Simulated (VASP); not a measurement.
```
SnO
1.0
    3.84845     0.00000     0.00000
    0.00000     3.86779     0.00000
    0.00000     0.00000     5.05264
Sn O
2 2
Cartesian
  1.92423   0.00000   3.88964
  3.84845   1.93390   1.16300
  1.92423   1.93390   5.05264
  0.00000   3.86779   5.05264
```

Calculation: PBE GGA, VASP's PBE PAW potentials (set 64) (plane waves; VASP 6.6.1). Settings: 600 eV cut-off, 6×6×4 Γ-centred mesh, Gaussian smearing of 0.050 eV, potentials Sn_d O.

Without a dispersion term in the relaxation, distances and binding between the weakly bound layers, chains or molecules are unreliable, and so is what depends on them.

Q: Give the force on each atom (eV/Å).

A: 
```
atom     Fx     Fy      Fz
----  -----  -----  ------
Sn1   0.000  0.000  -0.054
Sn2   0.000  0.000   0.054
O3    0.000  0.000  -0.031
O4    0.000  0.000   0.031
```

Q: Give the stress tensor in GPa (positive for a compressed cell).

A: 
```
0.65  0.00  0.00
0.00  0.35  0.00
0.00  0.00  0.19
```
The pressure is its mean diagonal, 0.40 GPa.

The compound is SnO in the litharge structure. This cell was strained or had an atom moved on purpose.
